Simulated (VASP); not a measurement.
Output of a VASP run:

### OSZICAR
```
       N       E                     dE             d eps       ncg     rms          rms(c)
DAV:   1     0.579249462588E+02    0.57925E+02   -0.87159E+03   696   0.134E+03
DAV:   2    -0.172394414643E+02   -0.75164E+02   -0.69131E+02   920   0.254E+02
DAV:   3    -0.209332390513E+02   -0.36938E+01   -0.36657E+01   908   0.512E+01
DAV:   4    -0.210595146322E+02   -0.12628E+00   -0.12623E+00   912   0.868E+00
DAV:   5    -0.210619351491E+02   -0.24205E-02   -0.24204E-02   880   0.105E+00    0.293E+01
DAV:   6    -0.175485094238E+02    0.35134E+01   -0.18028E+01   824   0.303E+01    0.306E+01
DAV:   7    -0.174047836983E+02    0.14373E+00   -0.13121E+00   872   0.876E+00    0.229E+01
DAV:   8    -0.174070280301E+02   -0.22443E-02   -0.30004E-01   796   0.532E+00    0.854E+00
DAV:   9    -0.173925626841E+02    0.14465E-01   -0.58811E-02   892   0.199E+00    0.718E-01
DAV:  10    -0.173927731924E+02   -0.21051E-03   -0.78201E-04   840   0.298E-01    0.595E-01
DAV:  11    -0.173930956123E+02   -0.32242E-03   -0.95077E-04   844   0.348E-01    0.935E-02
DAV:  12    -0.173930919203E+02    0.36920E-05   -0.94912E-05   852   0.883E-02    0.133E-01
DAV:  13    -0.173930906765E+02    0.12438E-05   -0.42947E-06   864   0.211E-02    0.320E-02
DAV:  14    -0.173930900538E+02    0.62267E-06   -0.82669E-07   460   0.944E-03
   1 F= -.17393090E+02 E0= -.17393090E+02  d E =-.173931E+02
```

OUTCAR:
```
------------------------ aborting loop because EDIFF is reached ----------------------------------------
  FORCE on cell =-STRESS in cart. coord.  units (eV):
  Direction    XX          YY          ZZ          XY          YZ          ZX
  --------------------------------------------------------------------------------------
  Total       -0.0052181     -0.0052181     -0.0052181     -0.0000000      0.0000000      0.0000000
  in kB       -0.2776383     -0.2776383     -0.2776383     -0.0000000      0.0000000      0.0000000
  external PRESSURE =      -0.2776383 kB  Pullay stress =       0.0000000 kB
  volume of cell :       30.11
      direct lattice vectors                 reciprocal lattice vectors
     0.000000000  2.469278732  2.469278732    -0.202488279  0.202488279  0.202488279
     2.469278732  0.000000000  2.469278732     0.202488279 -0.202488279  0.202488279
     2.469278732  2.469278732  0.000000000     0.202488279  0.202488279 -0.202488279
 POSITION                                       TOTAL-FORCE (eV/Angst)
 -----------------------------------------------------------------------------------
      0.00000      0.00000      0.00000        -0.000000     -0.000000     -0.000000
      2.46928      2.46928      2.46928         0.000000      0.000000      0.000000
 -----------------------------------------------------------------------------------
    total drift:                                0.000000      0.000000      0.000000
  FREE ENERGIE OF THE ION-ELECTRON SYSTEM (eV)
  ---------------------------------------------------
  free  energy   TOTEN  =       -17.3930900538 eV

  energy  without entropy=      -17.3930899554  energy(sigma->0) =      -17.39309000

 reached required accuracy - stopping structural energy minimisation
```
(Selected blocks of OUTCAR.)

### POSCAR
```
YN
1
    0.0000000000     2.4692787321     2.4692787321
    2.4692787321    -0.0000000000     2.4692787321
    2.4692787321     2.4692787321    -0.0000000000
Y N
1 1
Direct
  0.0000000000   0.0000000000   0.0000000000
  0.5000000000   0.5000000000   0.5000000000
```

Problem. Reconstruct the remaining input files.

Solution. Several could match; the one computed here: the input of the run itself, RPBE GGA, plane waves, VASP's PBE PAW potentials (set 64).

### KPOINTS
```
Automatic mesh
0
Gamma
8 8 8
0 0 0
```

### INCAR
```
# general
SYSTEM  = YN
PREC    = Accurate
ENCUT   = 520
LREAL   = .False.
LASPH   = .True.

# electronic loop
EDIFF   = 1E-6
NELM    = 100
ALGO    = Normal
LMAXMIX = 4

# smearing
ISMEAR  = 0
SIGMA   = 0.05

# functional
GGA     = RP

# ions
IBRION  = 2
NSW     = 60
ISIF    = 3
EDIFFG  = -0.01

# output
LWAVE   = .False.
LCHARG  = .False.
```

POTCAR, in this order: Y_sv N (PBE.64 set). Program: vasp_std.

The compound is YN in the rock salt structure. It was relaxed first. The start is the result of an earlier pass.
